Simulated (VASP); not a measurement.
# BiSb (rocksalt type) (Fm-3m) in VASP: notebook

BiSb (rocksalt type) is run at these levels: PBE; tasks: single point, relaxation of cell and atoms.

Everything below comes from runs of VASP 6.6.1. Logs are shortened: lines on timing, memory, paths and dates and some standing lists are left out, and cuts for length are marked.

## Step 1: The cell of the first run

The structure is cubic, space group Fm-3m (No. 225). Conventional cell: a = 5.305 Å, b = 5.305 Å, c = 5.305 Å, α = 90.00°, β = 90.00°, γ = 90.00°. Within 3.5 Å of Sb (site symmetry m-3m) lie 6 Bi at 2.65 Å. Bi (site symmetry m-3m) has 6 Sb at 2.65 Å within 3.5 Å.

## Step 2: Single point, PBE (18.66 Å³/atom)

INCAR

```
PREC = Accurate
ENCUT = 500
EDIFF = 1E-6
ISMEAR = -1
SIGMA = 0.08
LREAL = False
LASPH = True
NELM = 120
ALGO = Normal
ISIF = 2
LWAVE = False
LCHARG = True
GGA = PE
LELF = True
LVHAR = True
NBANDS = 17
GGA_COMPAT = False
```

KPOINTS

```
regular mesh
0
Gamma
  13 13 13
```

POSCAR

```
BiSb
1.0
    0.0000000000      2.6524970968      2.6524970968
    2.6524970968      0.0000000000      2.6524970968
    2.6524970968      2.6524970968      0.0000000000
Sb Bi
1 1
Direct
    0.0000000000      0.0000000000      0.0000000000
    0.5000000000      0.5000000000      0.5000000000
```

Potentials or basis: VASP PAW PBE potentials, release 64 (Sb, Bi_d).

The run is started by

```bash
$ cat potpaw_PBE.64/Sb/POTCAR potpaw_PBE.64/Bi_d/POTCAR > POTCAR
$ mpirun -np 1 vasp_std > vasp.out
```

OUTCAR:

```text
PREC = Accurate
   ENCUT = 500
   EDIFF = 1E-6
   ISMEAR = -1
   LREAL = False
   LASPH = True
   NELM = 120
   ISIF = 2
   GGA = PE

 ion  position               nearest neighbor table
   1  0.000  0.000  0.000-   2 2.65   2 2.65   2 2.65   2 2.65   2 2.65   2 2.65
   2  0.500  0.500  0.500-   1 2.65   1 2.65   1 2.65   1 2.65   1 2.65   1 2.65

  LATTYP: Found a face centered cubic cell.
 ALAT       =     5.3049941936

  Lattice vectors:

 A1 = (   0.0000000000,   2.6524970968,   2.6524970968)
 A2 = (   2.6524970968,   0.0000000000,   2.6524970968)
 A3 = (   2.6524970968,   2.6524970968,   0.0000000000)

Analysis of symmetry for initial positions (statically):
=====================================================================
 Subroutine PRICEL returns:
 Original cell was already a primitive cell.

 Routine SETGRP: Setting up the symmetry group for a
 face centered cubic supercell.

 Subroutine GETGRP returns: Found 48 space group operations
 (whereof 48 operations were pure point group operations)
 out of a pool of 48 trial point group operations.

The static configuration has the point symmetry O_h .

Analysis of symmetry for dynamics (positions and initial velocities):
=====================================================================
 Subroutine PRICEL returns:
 Original cell was already a primitive cell.

 Routine SETGRP: Setting up the symmetry group for a
 face centered cubic supercell.

 Subroutine GETGRP returns: Found 48 space group operations
 (whereof 48 operations were pure point group operations)
 out of a pool of 48 trial point group operations.

The dynamic configuration has the point symmetry O_h .

 Subroutine INISYM returns: Found 48 space group operations
 (whereof 48 operations are pure point group operations),
 and found     1 'primitive' translations

----------------------------------------------------------------------------------------

                                     Primitive cell

  volume of cell :      37.3246

  direct lattice vectors                    reciprocal lattice vectors
     0.000000000  2.652497097  2.652497097    -0.188501620  0.188501620  0.188501620
     2.652497097  0.000000000  2.652497097     0.188501620 -0.188501620  0.188501620
     2.652497097  2.652497097  0.000000000     0.188501620  0.188501620 -0.188501620

  length of vectors
     3.751197368  3.751197368  3.751197368     0.326494383  0.326494383  0.326494383

  position of ions in fractional coordinates (direct lattice)
     0.000000000  0.000000000  0.000000000
     0.500000000  0.500000000  0.500000000

  ion indices of the primitive-cell ions
   primitive index   ion index
                 1           1
                 2           2

----------------------------------------------------------------------------------------

 KPOINTS: regular mesh

Automatic generation of k-mesh.
 Grid dimensions read from file:
 generate k-points for:   13   13   13

 Generating k-lattice:

  Cartesian coordinates                     Fractional coordinates (reciprocal lattice)
    -0.014500125  0.014500125  0.014500125     0.076923077  0.000000000  0.000000000
     0.014500125 -0.014500125  0.014500125     0.000000000  0.076923077  0.000000000
     0.014500125  0.014500125 -0.014500125     0.000000000  0.000000000  0.076923077

  Length of vectors
     0.025114953  0.025114953  0.025114953

  Shift w.r.t. Gamma in fractional coordinates (k-lattice)
     0.000000000  0.000000000  0.000000000

 Subroutine IBZKPT returns following result:
 ===========================================

 Found     84 irreducible k-points:

 Following reciprocal coordinates:
            Coordinates               Weight
  0.000000  0.000000  0.000000      1.000000
  0.076923  0.000000  0.000000      8.000000
  0.153846  0.000000  0.000000      8.000000
  0.230769  0.000000  0.000000      8.000000
  0.307692  0.000000  0.000000      8.000000
  0.384615  0.000000  0.000000      8.000000
[... 16 lines left out ...]
  0.384615  0.153846  0.000000     24.000000
  0.461538  0.153846  0.000000     24.000000
 [... further k-points ...]
   k-points           NKPTS =     84   k-points in BZ     NKDIM =     84   number of bands    NBANDS=     17
   number of dos      NEDOS =    301   number of ions     NIONS =      2
   total plane-waves  NPLWV =  21952
   dimension x,y,z NGX =    28 NGY =   28 NGZ =   28
   dimension x,y,z NGXF=    56 NGYF=   56 NGZF=   56
   ions per type =               1   1
   NGX,Y,Z   is equivalent  to a cutoff of  12.41, 12.41, 12.41 a.u.
   NGXF,Y,Z  is equivalent  to a cutoff of  24.82, 24.82, 24.82 a.u.
 SYSTEM =  unknown system
   PREC   = accura    normal or accurate (medium, high low for compatibility)
   ISTART =      0    job   : 0-new  1-cont  2-samecut
   ICHARG =      2    charge: 1-file 2-atom 10-const
   ISPIN  =      1    spin polarized calculation?
   LNONCOLLINEAR =      F non collinear calculations
   LSORBIT =      F    spin-orbit coupling
   LASPH  =      T    aspherical Exc in radial PAW
   ENCUT  =  500.0 eV  36.75 Ry    6.06 a.u.   6.84  6.84  6.84*2*pi/ulx,y,z
   NELM   =    120;   NELMIN=  2; NELMDL= -5     # of ELM steps
   EDIFF  = 0.1E-05   stopping-criterion for ELM
   LREAL  =      F    real-space projection
   EDIFFG = 0.1E-04   stopping-criterion for IOM
   NSW    =      0    number of steps for IOM
   IBRION =     -1    ionic relax: 0-MD 1-quasi-New 2-CG
   NFREE  =      0    steps in history (QN), initial steepest desc. (CG)
   ISIF   =      2    stress and relaxation
   ISYM   =      2    0-nonsym 1-usesym 2-fastsym
   POTIM  = 0.5000    time-step for ionic-motion
   TEBEG  =    0.0;   TEEND  =   0.0 temperature during run
   PSTRESS=    0.0 pullay stress
   NELECT =      20.0000    total number of electrons
   NUPDOWN=      -1.0000    fix difference up-down
   EMIN   =  10.00;   EMAX   =-10.00  energy-range for DOS
   EFERMI =   0.00;   METHOD = LEGACY
   ISMEAR =    -1;   SIGMA  =   0.08  broadening in eV -4-tet -1-fermi 0-gaus
   EFERMI_NEDOS =   21; number of points for ismear=-14 and -15
   IALGO  =     38    algorithm
   IMIX   =      4    mixing-type and parameters
     AMIX     =   0.40;   BMIX     =  1.00
     AMIX_MAG =   1.60;   BMIX_MAG =  1.00
  volume/ion in A,a.u.               =      18.66       125.94
  Fermi-wavevector in a.u.,A,eV,Ry     =   1.329699  2.512766 24.056443  1.768099
  Thomas-Fermi vector in A             =   2.458841
   LORBIT       =      0    0 simple, 1 ext, 2 COOP (PROOUT), +10 PAW based schemes
   GGA     = PE    functional components
   LHFCALC =     F    Hartree Fock is set to
   AEXX    =    0.0000 exact exchange contribution
   IVDW    =     0    specifies the selected vdW correction
   LEPSILON=     F    determine dielectric tensor
   LRPA    =     F    only Hartree local field effects (RPA)
 non-spin polarized calculation
  energy-cutoff  :      500.00
  volume of cell :       37.32
 maximum number of plane-waves:       958
   NGX = 13   NGY = 13   NGZ = 13

 number of electron      19.9999994 magnetization

 Free energy of the ion-electron system (eV)
  ---------------------------------------------------
  ext. energy  EPLUGINS =         0.00000000
  ---------------------------------------------------
  free energy    TOTEN  =        -2.56787324 eV

  energy without entropy =       -2.55441583  energy(sigma->0) =       -2.56114453

 E-fermi :  15.7501     XC(G=0): -12.3093

 val. band max:       15.6950399539   @ k =  -0.4615   0.0769   0.0000
 cond. band min:      15.7523516642   @ k =  -0.0769   0.0769   0.0000
 fundamental gap:      0.0573117104
 Fermi energy:        15.7501229018

 k-point     1 :       0.0000    0.0000    0.0000
  band No.  band energies     occupation
      1      -8.6441      2.00000
      2      -8.6441      2.00000
      3      -8.5908      2.00000
      4      -8.5908      2.00000
      5      -8.5908      2.00000
      6      -2.7352      2.00000
[... 9 lines left out ...]
     16      20.2327      0.00000
     17      20.2327      0.00000

 k-point     2 :       0.0769    0.0000    0.0000
  band No.  band energies     occupation
      1      -8.6488      2.00000
      2      -8.6488      2.00000
      3      -8.5910      2.00000
      4      -8.5876      2.00000
      5      -8.5876      2.00000
      6      -2.6322      2.00000
[... 9 lines left out ...]
     16      20.4009      0.00000
     17      21.4896      0.00000

 k-point     3 :       0.1538    0.0000    0.0000
  band No.  band energies     occupation
      1      -8.6629      2.00000
      2      -8.6629      2.00000
      3      -8.5917      2.00000
      4      -8.5776      2.00000
      5      -8.5776      2.00000
      6      -2.3229      2.00000
[... 9 lines left out ...]
     16      20.8554      0.00000
     17      23.3863      0.00000

 k-point     4 :       0.2308    0.0000    0.0000
  band No.  band energies     occupation
      1      -8.6841      2.00000
      2      -8.6841      2.00000
      3      -8.5934      2.00000
      4      -8.5621      2.00000
      5      -8.5621      2.00000
      6      -1.8076      2.00000
[... 9 lines left out ...]
     16      21.5777      0.00000
     17      25.6469      0.00000
[... 343 lines left out ...]
      1      -8.7465      2.00000
      2      -8.6520      2.00000
      3      -8.6039      2.00000
      4      -8.5493      2.00000
      5      -8.5377      2.00000
      6      -1.2159      2.00000
[... 9 lines left out ...]
     16      23.6448      0.00000
     17      26.3710      0.00000

 k-point    23 :       0.3846    0.1538    0.0000
  band No.  band energies     occupation
      1      -8.7622      2.00000
      2      -8.6741      2.00000
      3      -8.5993      2.00000
      4      -8.5415      2.00000
      5      -8.5224      2.00000
      6      -0.4355      2.00000
[... 9 lines left out ...]
     16      25.0382      0.00000
     17      27.2882      0.00000

 k-point    24 :       0.4615    0.1538    0.0000
  band No.  band energies     occupation
      1      -8.7675      2.00000
      2      -8.6969      2.00000
      3      -8.5932      2.00000
      4      -8.5361      2.00000
      5      -8.5140      2.00000
      6       0.5085      2.00000
[... 9 lines left out ...]
     16      26.5483      0.00000
     17      26.8903      0.00000

 [... further k-points ...]

------------------------ aborting loop because EDIFF is reached ----------------------------------------

  FORCE on cell =-STRESS in cart. coord.  units (eV):
  Direction    XX          YY          ZZ          XY          YZ          ZX
  --------------------------------------------------------------------------------------
  -------------------------------------------------------------------------------------
  Total       24.1278885     24.1278885     24.1278885      0.0000000      0.0000000      0.0000000
  in kB     1035.7028025   1035.7028025   1035.7028025      0.0000000      0.0000000      0.0000000
  external PRESSURE =    1035.7028025 kB  Pullay stress =       0.0000000 kB

 VOLUME and BASIS-vectors are now :
 -----------------------------------------------------------------------------
  energy-cutoff  :      500.00
  volume of cell :       37.32
      direct lattice vectors                 reciprocal lattice vectors
     0.000000000  2.652497097  2.652497097    -0.188501620  0.188501620  0.188501620
     2.652497097  0.000000000  2.652497097     0.188501620 -0.188501620  0.188501620
     2.652497097  2.652497097  0.000000000     0.188501620  0.188501620 -0.188501620

 POSITION                                       TOTAL-FORCE (eV/Angst)
 -----------------------------------------------------------------------------------
      0.00000      0.00000      0.00000         0.000000     -0.000000     -0.000000
      2.65250      2.65250      2.65250        -0.000000      0.000000      0.000000
 -----------------------------------------------------------------------------------
    total drift:                                0.000000      0.000000      0.000000

  FREE ENERGIE OF THE ION-ELECTRON SYSTEM (eV)
  ---------------------------------------------------
  free  energy   TOTEN  =        -2.5678732371 eV

  energy  without entropy=       -2.5544158306  energy(sigma->0) =       -2.56114453
```

It took 69 s on 1 thread of Intel Xeon 8481C, shared host; peak memory 0.19 GiB.

What came out:

```
Free energy            : -2.5679 eV
Pressure               : 103.6 GPa
Band gap on the k mesh : zero (bands 10 and 11 overlap by 1.59 eV)
```

Levels at points of the mesh, in eV from the Fermi level:
| k point | band 7 | band 8 | band 9 | band 10 | band 11 | band 12 | band 13 | band 14 |
| --- | --- | --- | --- | --- | --- | --- | --- | --- |
| (0.00, 0.00, 0.00) | -2.97 | -2.97 | -2.97 | -2.10 | 4.09 | 4.11 | 4.11 | 4.11 |

Caveat: the cell stands under pressure; spin-orbit coupling is left out, which moves the levels of the heavy elements.

## Step 3: Single point, PBE

This run uses another cell than the first one, of 18.81 Å³/atom.

INCAR

```
ALGO = Normal ; EDIFF = 1E-6
ENCUT = 500 ; GGA = PE
GGA_COMPAT = F ; ISIF = 2
ISMEAR = -1 ; LASPH = T
LCHARG = F ; LREAL = F
LWAVE = F ; NBANDS = 17
NELM = 120 ; PREC = Accurate
SIGMA = 0.08
```

KPOINTS

```
k-points
0
Gamma
  13 13 13
```

POSCAR

```
BiSb
1.0
    0.0000000000      2.6593759098      2.6593759098
    2.6593759098      0.0000000000      2.6593759098
    2.6593759098      2.6593759098      0.0000000000
Sb Bi
1 1
Direct
    0.0000000000      0.0000000000      0.0000000000
    0.5000000000      0.5000000000      0.5000000000
```

Potentials or basis: VASP PAW PBE potentials, release 64 (Sb, Bi_d).

The run is started by

```bash
$ cat potpaw_PBE.64/Sb/POTCAR potpaw_PBE.64/Bi_d/POTCAR > POTCAR
$ mpirun -np 1 vasp_std > vasp.out
```

It took 46 s on 1 thread of Intel Xeon 8481C, shared host; peak memory 0.19 GiB.

It converged, with:

| Item | Value |
| --- | --- |
| Free energy | -2.7533 eV |
| Pressure | 100.4 GPa |
| Band gap on the k mesh | zero (bands 10 and 11 overlap by 1.54 eV) |

Levels at points of the mesh, in eV from the Fermi level:
| k point | band 6 | band 7 | band 8 | band 9 | band 10 | band 11 | band 12 | band 13 | band 14 | band 15 |
| --- | --- | --- | --- | --- | --- | --- | --- | --- | --- | --- |
| (0.00, 0.00, 0.00) | -18.37 | -2.94 | -2.94 | -2.94 | -2.18 | 4.11 | 4.11 | 4.11 | 4.15 | 4.49 |

Caveat: the cell stands under pressure; spin-orbit coupling is left out, which moves the levels of the heavy elements.

## Step 4: Relaxation of cell and atoms, PBE, target pressure 100 GPa, at which the enthalpy is minimised

INCAR

```
PREC     = Accurate       # precision mode
ENCUT    = 500            # plane-wave cutoff, eV
EDIFF    = 1E-7           # SCF threshold, eV
ISMEAR   = -1             # smearing method
SIGMA    = 0.08           # smearing width, eV
LREAL    = False          # projectors in reciprocal space
LASPH    = True           # aspherical terms in the spheres
NELM     = 120            # most SCF steps
ALGO     = Normal         # electronic algorithm
ISIF     = 3              # what is computed and relaxed
LWAVE    = False          # write WAVECAR
LCHARG   = False          # write CHGCAR
GGA      = PE             # functional
IBRION   = 2              # ionic algorithm
NSW      = 60             # ionic steps
EDIFFG   = -0.005         # ionic threshold
PSTRESS  = 1000.0       
GGA_COMPAT= False        
NELMIN   = 4
```

KPOINTS

```
regular mesh
0
Gamma
  13 13 13
```

POSCAR

```
BiSb
1.0
    0.0000000000      2.6524970968      2.6524970968
    2.6524970968      0.0000000000      2.6524970968
    2.6524970968      2.6524970968      0.0000000000
Sb Bi
1 1
Direct
    0.0000000000      0.0000000000      0.0000000000
    0.5000000000      0.5000000000      0.5000000000
```

The run is started by

```bash
$ cat potpaw_PBE.64/Sb/POTCAR potpaw_PBE.64/Bi_d/POTCAR > POTCAR
$ mpirun -np 1 vasp_std > vasp.out
```

Run time: 2.6 min. Hardware: 1 thread of Intel Xeon 8481C, shared host; peak memory 0.2 GiB.

The run converged. Its results:

```yaml
Free_energy: -2.7772 eV
Relaxed_volume: 18.83 Å³/atom
Relaxed_cell: a = 3.762 Å, b = 3.762 Å, c = 3.762 Å, α = 60.00°, β = 60.00°, γ = 60.00°
Space_group_after_relaxing_to_0.1_Å: Fm-3m (No. 225)
Energy_change_on_relaxing_the_run_minimises_the_enthalpy: -104.7 meV/atom
Ionic_steps: 4
Pressure_after_relaxing: 100.0 GPa
Band_gap_on_the_k_mesh: zero (bands 10 and 11 overlap by 1.54 eV)
```

Step by step:
| step | energy change (eV) | largest force (eV/Å) | pressure (GPa) | volume (Å³) |
| --- | --- | --- | --- | --- |
| 1 | 0.0000 | 0.0000 | 103.63 | 37.32 |
| 2 | -1.3307 | 0.0000 | 80.44 | 39.65 |
| 3 | -0.2140 | 0.0000 | 99.92 | 37.66 |
| 4 | -0.2094 | 0.0000 | 100.00 | 37.65 |

Final structure:
```xyz
2
Lattice="0.0000 2.6603 2.6603 2.6603 0.0000 2.6603 2.6603 2.6603 0.0000" Properties=species:S:1:pos:R:3 pbc="T T T"
Sb    0.0000    0.0000    0.0000
Bi    2.6603    2.6603    2.6603
```

Levels at points of the mesh, in eV from the Fermi level:
```tsv
k point	band 8	band 9	band 10	band 11	band 12	band 13
(0.00, 0.00, 0.00)	-2.94	-2.94	-2.19	4.11	4.11	4.11
```

Caveat: the cell is relaxed towards a set pressure, so the run minimises the enthalpy, not the energy; spin-orbit coupling is left out, which moves the levels of the heavy elements.

## Step 5: Overview

```tsv
task	cell	gap on the mesh (eV)	pressure (GPa)
single point	a = 3.751 Å, angles 60.0°, 2 atoms	none	103.6
single point	a = 3.761 Å, angles 60.0°, 2 atoms	none	100.4
relaxation of cell and atoms	relaxed to 100 GPa from a = 3.751 Å, angles 60.0°, 2 atoms	none	100.0
```

Alike in all rows: level PBE; potentials or basis VASP PAW PBE potentials, release 64 (Sb, Bi_d); no spin polarisation; k mesh 13 × 13 × 13; cutoff (eV) 500; smearing fermi-dirac 0.08 eV.

Caveats: spin-orbit coupling is left out, which moves the levels of the heavy elements; the cell stands under pressure (at least some runs); the cell is relaxed towards a set pressure, so the run minimises the enthalpy, not the energy (at least some runs).

Total energies depend on the potentials used, so only differences within one code and one set of settings carry meaning.

The gap in the log of VASP goes by the Fermi energy; the results here count the filled bands.